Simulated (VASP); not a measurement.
Data:

```
CELL_PARAMETERS angstrom
      3.47518     0.00000     0.00000
      0.00000     3.47518     0.00000
      0.00000     0.00000     6.06610
ATOMIC_POSITIONS crystal
  Pt 0.50000 0.00000 0.50000
  Pt 0.00000 0.50000 0.00000
  S  0.00000 0.00000 0.75000
  S  0.00000 0.00000 0.25000
```

These are PBEsol GGA with spin-orbit coupling, VASP's PBE PAW potentials (set 64) (plane waves; VASP) values and carry that method's errors. Numerical set-up: 400 eV cut-off, 6×6×4 Γ-centred mesh, Gaussian smearing of 0.050 eV, potentials Pt S.

Question: The job: PtS (space group P4_2/mmc), 4 atoms, PBEsol+SOC, static run followed by bands along high-symmetry lines, 400 eV, 6×6×4 Γ-centred mesh. Roughly how much core time does it take on a busy server core?

Answer: About 4 core-minutes (one run on a shared machine, a rough figure). It had 30 irreducible k-points, 40 bands, up to 2712 plane waves and 14 electronic steps.

The structure comes from a computed database's PtS entry (P4_2/mmc). It was relaxed first.
